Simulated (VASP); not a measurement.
Calculation: HSE06 screened hybrid, VASP's PBE PAW potentials (set 64) (plane waves; VASP 6.6.1).

A VASP calculation is set up with these files.

POSCAR:
```
La36O53
1
   11.8208521095     0.0000000000     0.0000000000
   -5.9104260547    10.2371572038     0.0000000000
    0.0000000000     0.0000000000    12.3173448209
La O
36 53
Direct
  0.2176407912   0.1031667907   0.3723277606
  0.1111354157   0.2224120034   0.1233151785
  0.2217480877   0.1108665433   0.8773115158
  0.1028381891   0.2175983868   0.6276325252
  0.2188905354   0.4481573521   0.3724253619
  0.1108996426   0.5558620499   0.1224539938
  0.2220270143   0.4440967915   0.8758434220
  0.1117558677   0.5550303085   0.6235484095
  0.2233721074   0.7781351725   0.3767425732
  0.1108496408   0.8882866459   0.1224432511
  0.2221604196   0.7779312055   0.8761792701
  0.1109120256   0.8887163925   0.6238765312
  0.5551537477   0.1110958102   0.3768778135
  0.4441345210   0.2219196495   0.1237951117
  0.5555784694   0.1109392617   0.8773310943
  0.4468775463   0.2169864451   0.6285131638
  0.5634380821   0.4467649686   0.3730151156
  0.4446627647   0.5551950305   0.1241933496
  0.5557593006   0.4441249005   0.8769476951
  0.4487374882   0.5622262795   0.6280632188
  0.5550709840   0.7764485765   0.3765520834
  0.4444397867   0.8890045900   0.1237705435
  0.5555523719   0.7778565905   0.8771714536
  0.4432732520   0.8878441158   0.6233389140
  0.8892568282   0.1114010844   0.3762223504
  0.7777301423   0.2221429645   0.1237959658
  0.8887273859   0.1109637995   0.8772766302
  0.7780705807   0.2232982958   0.6233598466
  0.8885201466   0.4432232415   0.3767369382
  0.7783542382   0.5558404833   0.1225101102
  0.8888670998   0.4446022127   0.8762047368
  0.7777015639   0.5552089236   0.6238585212
  0.8881931247   0.7782664770   0.3766910848
  0.7778252837   0.8889762264   0.1238804500
  0.8890712958   0.7778204356   0.8760969513
  0.7781103474   0.8880280439   0.6233460041
  0.2217394476   0.1102783566   0.1769081580
  0.1139152881   0.2241888666   0.3244983585
  0.0002353032   0.0002416995   0.0001287614
  0.2223459135   0.1129755389   0.6766473326
  0.1100115084   0.2217677735   0.8234167551
  0.0004797877   0.0004379623   0.4998954073
  0.2224213239   0.4454208992   0.1769845785
  0.1109713826   0.5555713492   0.3225675308
  0.0002841275   0.3333169712   0.0000462949
  0.2231504778   0.4421148323   0.6744111801
  0.1111464355   0.5555316144   0.8228923722
  0.9996298493   0.3331890513   0.4993004480
  0.2218467648   0.7775440415   0.1774003269
  0.1106845720   0.8879272188   0.3224696030
  0.0000021985   0.6666918602   0.0003046790
  0.2226215537   0.7778172479   0.6768944576
  0.1110456419   0.8886468133   0.8230674184
  0.0000047350   0.6667550364   0.4996956189
  0.5553207822   0.1115631512   0.1773505709
  0.4418558465   0.2225327160   0.3265763373
  0.3334268675   0.0003727558   0.0002026305
  0.5553160968   0.1109426844   0.6771660400
  0.4442035966   0.2212078450   0.8231780443
  0.3327141560   0.0000024476   0.5006069938
  0.5563725327   0.4440263153   0.1769885315
  0.4435605612   0.5512842021   0.3267371839
  0.3334496665   0.3333793544   0.0002238630
  0.5532730251   0.4419922208   0.6761298050
  0.4447026559   0.5558579219   0.8220564818
  0.5550700734   0.7770153080   0.1774499371
  0.4441170788   0.8885888957   0.3231614101
  0.3334648745   0.6663845151   0.0000517790
  0.5551152524   0.7764952039   0.6769156984
  0.4449540459   0.8890380989   0.8225461286
  0.3335364860   0.6667774964   0.5000003238
  0.8891432445   0.1112056443   0.1771932522
  0.7779105558   0.2225309404   0.3230672336
  0.6666190913   0.9999659337   0.9998510439
  0.8884838101   0.1108382169   0.6772481341
  0.7776516288   0.2218374685   0.8225278129
  0.6667021490   0.0000105661   0.5002735585
  0.8890357725   0.4447805472   0.1773686572
  0.7787471571   0.5558485204   0.3224658338
  0.6662442586   0.3332235349   0.0000504230
  0.8889189115   0.4440207721   0.6768991115
  0.7781296289   0.5557776549   0.8231644423
  0.6668296811   0.3334761012   0.4996734096
  0.8890624826   0.7775746977   0.1773481586
  0.7778037993   0.8886997114   0.3232633376
  0.6662485380   0.6663269239   0.0001115508
  0.8886555797   0.7779382360   0.6768632628
  0.7774862561   0.8890934484   0.8226277501
  0.6662684569   0.6659547674   0.5009430481
```

**KPOINTS**
```
Automatic
0
Gamma
1 1 1
0 0 0
```

### INCAR
```
LCHARG = .FALSE.
NUPDOWN = 1
LASPH = .TRUE.   # aspherical one-centre terms
ISPIN = 2   # spin-polarised
SYSTEM = La36O53
LWAVE = .FALSE.
AEXX = 0.25
ISYM = 0
GGA = PE   # PBE
HFSCREEN = 0.2
NELM = 50
PREC = Normal
PRECFOCK = Fast
LREAL = Auto
ISIF = 0
ISMEAR = 0   # Gaussian
NELECT = 713.0
SIGMA = 0.05   # width (eV)
LMAXMIX = 6
LHFCALC = .TRUE.
ENCUT = 400   # plane-wave cut-off (eV)
ALGO = Normal   # blocked Davidson
NELMIN = 4
EDIFF = 1E-5   # SCF stop (eV)
LORBIT = 10
```

POTCAR, in this order: La O (PBE.64 set). Program: vasp_gam. Read from the step before: WAVECAR. The INCAR's line for the spin-polarised start is left out here.

The run wrote:

File OSZICAR:
```
       N       E                     dE             d eps       ncg     rms          rms(c)
DAV:   1    -0.878418613364E+03   -0.87842E+03   -0.51368E+01  2840   0.269E+01    0.432E+00
DAV:   2    -0.878284749296E+03    0.13386E+00   -0.30275E+00  2984   0.553E+00    0.279E+00
DAV:   3    -0.877996125720E+03    0.28862E+00   -0.14809E+00  3008   0.317E+00    0.183E+00
DAV:   4    -0.878015932345E+03   -0.19807E-01   -0.31394E-01  3256   0.137E+00    0.134E+00
DAV:   5    -0.878003770920E+03    0.12161E-01   -0.66323E-02  3256   0.700E-01    0.625E-01
DAV:   6    -0.878003842455E+03   -0.71535E-04   -0.17535E-02  3184   0.329E-01    0.347E-01
DAV:   7    -0.878003475908E+03    0.36655E-03   -0.42830E-03  3384   0.198E-01    0.238E-01
DAV:   8    -0.878003453706E+03    0.22202E-04   -0.16095E-03  3424   0.111E-01    0.161E-01
DAV:   9    -0.878003466328E+03   -0.12621E-04   -0.41804E-04  3136   0.665E-02    0.102E-01
DAV:  10    -0.878003476248E+03   -0.99197E-05   -0.10136E-04  2008   0.349E-02    0.642E-02
DAV:  11    -0.878003489330E+03   -0.13082E-04   -0.50199E-05  1776   0.252E-02    0.393E-02
DAV:  12    -0.878003498946E+03   -0.96165E-05   -0.13347E-05  1280   0.206E-02
   1 F= -.87800350E+03 E0= -.87800350E+03  d E =-.346916E-16  mag=     1.0000
```

File OUTCAR:
```
------------------------ aborting loop because EDIFF is reached ----------------------------------------
  volume of cell :     1490.55
      direct lattice vectors                 reciprocal lattice vectors
    11.820852110  0.000000000  0.000000000     0.084596270  0.048841684  0.000000000
    -5.910426055 10.237157204  0.000000000     0.000000000  0.097683369  0.000000000
     0.000000000  0.000000000 12.317344821     0.000000000  0.000000000  0.081186328
 POSITION                                       TOTAL-FORCE (eV/Angst)
 -----------------------------------------------------------------------------------
      1.96294      1.05613      4.58609         0.006184     -0.135411     -0.144820
     -0.00083      2.27687      1.51892        -0.038922      0.009700      0.144757
      1.96598      1.13496     10.80615         0.008837     -0.036319     -0.159798
     -0.07046      2.22759      7.73077        -0.043816     -0.038465      0.146421
     -0.06133      4.58786      4.58729        -0.162004      0.054509     -0.150269
     -1.97445      5.69045      1.50831        -0.108503      0.064138      0.042474
     -0.00025      4.54629     10.78807        -0.024225      0.059847     -0.054722
     -1.95942      5.68193      7.68046        -0.099191      0.050808      0.137903
     -1.95866      7.96589      4.64047        -0.092099     -0.050952     -0.166735
     -3.93982      9.09353      1.50818        -0.002335     -0.167258      0.066683
     -1.97178      7.96380     10.79220         0.078831     -0.014251     -0.131264
     -3.94162      9.09793      7.68450         0.035865     -0.036078      0.122560
      5.90577      1.13731      4.64213         0.086319     -0.044867     -0.173430
      3.93841      2.27183      1.52483         0.043538     -0.020132      0.119861
      5.91171      1.13570     10.80639         0.176025     -0.086247      0.003531
      3.99999      2.22132      7.74161         0.055903      0.014071      0.098543
      4.01975      4.57360      4.59456         0.112941      0.115012     -0.163638
      1.97485      5.68362      1.52973        -0.006237      0.034747      0.074765
      3.94458      4.54658     10.80167         0.010898      0.016496     -0.147972
      1.98146      5.75560      7.73607         0.000116      0.067751      0.064311
      1.97227      7.94863      4.63812        -0.021872      0.106515     -0.134872
     -0.00074      9.10088      1.52452        -0.020115     -0.045614      0.164400
      1.96964      7.96304     10.80442         0.003000      0.134501      0.011931
     -0.00767      9.08900      7.67788         0.064042      0.025701      0.141559
      9.85335      1.14043      4.63406        -0.079135     -0.009505     -0.142392
      7.88047      2.27411      1.52484        -0.013550      0.060947      0.149653
      9.84967      1.13595     10.80572        -0.202142     -0.090911      0.009778
      7.87767      2.28594      7.67814         0.014367     -0.075683      0.143615
      7.88343      4.53735      4.64040         0.018450      0.085728     -0.167379
      5.91556      5.69023      1.50900         0.140051      0.061027      0.059126
      7.87938      4.55146     10.79252         0.037560     -0.074353     -0.128600
      5.91157      5.68376      7.68428         0.021374      0.015283      0.133651
      5.89931      7.96724      4.63983         0.109488     -0.074463     -0.171427
      3.94033      9.10059      1.52588         0.021579     -0.043693      0.134399
      5.91233      7.96267     10.79119        -0.075540      0.018757     -0.105355
      3.94930      9.09088      7.67797        -0.087476      0.024899      0.145123
      1.96936      1.12894      2.17904        -0.013810     -0.034120     -0.018048
      0.02152      2.29506      3.99696         0.122475      0.021532      0.120673
      0.00135      0.00247      0.00159         0.021128      0.033192     -0.014356
      1.96058      1.15655      8.33450         0.024132      0.131616     -0.156553
     -0.01031      2.27027     10.14231        -0.016376     -0.011451      0.004373
      0.00308      0.00448      6.15738        -0.026126     -0.037059      0.005139
     -0.00342      4.55984      2.17998        -0.010622      0.001631      0.001223
     -1.97189      5.68747      3.97318        -0.018167      0.030724     -0.000706
     -1.96669      3.41222      0.00057         0.046092     -0.010483     -0.000554
      0.02474      4.52600      8.30696         0.093489     -0.028142     -0.082734
     -1.96958      5.68706     10.13585         0.095809     -0.056958     -0.049309
      9.84719      3.41091      6.15006        -0.023185     -0.013278      0.044849
     -1.97320      7.95984      2.18510         0.046987      0.024278     -0.035819
     -3.93964      9.08985      3.97197        -0.017062     -0.015786     -0.002720
     -3.94041      6.82503      0.00375         0.000235      0.012583     -0.022973
     -1.96565      7.96264      8.33754        -0.017350     -0.034108     -0.036096
     -3.93963      9.09722     10.13801        -0.003460      0.087019     -0.014540
     -3.94075      6.82568      6.15492        -0.002282      0.006934      0.053689
      5.90498      1.14209      2.18449        -0.066467      0.012548      0.043536
      3.90785      2.27810      4.02255        -0.057220      0.095401      0.029106
      3.93919      0.00382      0.00250        -0.024890      0.018124     -0.011403
      5.90859      1.13574      8.34089         0.087133     -0.067320      0.031436
      3.94343      2.26454     10.13937         0.038338     -0.004818      0.058846
      3.93295      0.00003      6.16615         0.022516     -0.050824      0.006691
      3.95241      4.54557      2.18003         0.010362      0.024905      0.022955
      1.98494      5.64358      4.02453        -0.038774     -0.076006      0.031307
      1.97125      3.41286      0.00276        -0.006224     -0.010822     -0.016135
      3.92780      4.52474      8.32812        -0.121011     -0.039453     -0.142625
      1.97141      5.69040     10.12555         0.014264      0.015543      0.099415
      1.96891      7.95443      2.18571         0.004088     -0.091962      0.051571
     -0.00210      9.09662      3.98049         0.044231      0.026532      0.056485
      0.00322      6.82188      0.00064         0.023443     -0.019824     -0.022071
      1.97252      7.94910      8.33780        -0.017895      0.172401      0.049246
      0.00514      9.10122     10.13158        -0.025321     -0.009695      0.003013
      0.00175      6.82591      6.15868        -0.037946      0.032675     -0.004882
      9.85316      1.13843      2.18255         0.073967      0.036813      0.022374
      7.88031      2.27808      3.97933        -0.023864     -0.059466      0.039540
      1.96978     10.23681     12.31551         0.000292     -0.007143      0.035534
      9.84753      1.13467      8.34190        -0.068767     -0.039994      0.016291
      7.88135      2.27099     10.13136        -0.029646      0.035669      0.016631
      7.88093      0.00011      6.16204        -0.001789     -0.009772     -0.003135
      7.88032      4.55329      2.18471         0.015770     -0.038697     -0.043745
      5.92015      5.69031      3.97192        -0.020383      0.008744      0.010132
      5.90608      3.41126      0.00062        -0.037640     -0.001898     -0.034704
      7.88343      4.54551      8.33760         0.012079      0.042405     -0.044959
      5.91327      5.68958     10.13920        -0.091556     -0.065693     -0.034262
      5.91151      3.41385      6.15465         0.043904     -0.005387      0.005390
      5.91368      7.96015      2.18446        -0.046347      0.031064     -0.024136
      3.94171      9.09776      3.98175        -0.030632     -0.004046      0.046577
      3.93735      6.82129      0.00137        -0.019764     -0.035675     -0.009394
      5.90672      7.96388      8.33716         0.026733     -0.021440     -0.031132
      3.93563      9.10179     10.13259         0.026887     -0.030416     -0.000910
      3.93978      6.81748      6.17029         0.052015      0.053168     -0.020497
 -----------------------------------------------------------------------------------
    total drift:                               -0.002297      0.001101     -0.001720
  FREE ENERGIE OF THE ION-ELECTRON SYSTEM (eV)
  ---------------------------------------------------
  free  energy   TOTEN  =      -878.0034989465 eV

  energy  without entropy=     -878.0034989465  energy(sigma->0) =     -878.00349895

  exchange ACFDT corr.  =         0.00000000  see jH, gK, PRB 81, 115126

 total charge

# of ion       s       p       d       f       tot
...
```
(Selected blocks of OUTCAR.)

OUTCAR:
```
 val. band max:        7.4401440086   @ k =   0.0000   0.0000   0.0000

 cond. band min:       9.2625948014   @ k =   0.0000   0.0000   0.0000


 Fermi energy:         7.7442803212

 spin component 1

 k-point     1 :       0.0000    0.0000    0.0000
  band No.  band energies     occupation
      1     -26.9040      1.00000
      2     -26.8109      1.00000
      3     -26.7743      1.00000
      4     -26.7701      1.00000
      5     -26.7555      1.00000
      6     -26.7426      1.00000
      7     -26.7421      1.00000
      8     -26.7340      1.00000
      9     -26.7226      1.00000
     10     -26.7114      1.00000
     11     -26.7072      1.00000
     12     -26.6863      1.00000
     13     -26.6830      1.00000
     14     -26.6777      1.00000
     15     -26.6631      1.00000
     16     -26.6554      1.00000
     17     -26.6519      1.00000
     18     -26.6501      1.00000
     19     -26.6433      1.00000
     20     -26.6388      1.00000
     21     -26.6334      1.00000
     22     -26.6233      1.00000
     23     -26.6217      1.00000
     24     -26.6196      1.00000
     25     -26.6171      1.00000
     26     -26.6121      1.00000
     27     -26.6025      1.00000
     28     -26.5976      1.00000
     29     -26.5809      1.00000
     30     -26.5770      1.00000
     31     -26.5739      1.00000
     32     -26.5620      1.00000
     33     -26.5601      1.00000
     34     -26.5564      1.00000
     35     -26.5556      1.00000
     36     -26.5526      1.00000
     37     -14.0936      1.00000
     38     -14.0906      1.00000
     39     -14.0556      1.00000
     40     -14.0514      1.00000
     41     -13.9835      1.00000
     42     -13.9653      1.00000
     43     -13.9597      1.00000
     44     -13.9194      1.00000
     45     -13.9182      1.00000
     46     -13.9134      1.00000
     47     -13.8701      1.00000
     48     -13.8648      1.00000
     49     -13.8584      1.00000
...
```

This is a single-point run whose SCF cycle converged. The atoms were not relaxed in it, and forces of up to 0.23 eV/Å remain. The "val. band max" printed is the vacancy's singly filled spin-up level, and the "cond. band min" is its empty spin-down level. Neither is the host's band edge, so their difference isn't the host's gap.  The cell is charged, with a uniform compensating background. The supercell is sampled at Γ alone, which is coarse: total energies, pressure and levels can be off, energies of defects by several tenths of an eV. The run has a spin-polarised start.

The cell is a supercell of hexagonal La2O3 (P-3m1) with one oxygen atom removed, in charge state +1. The cell's shape comes from a PBE relaxation.
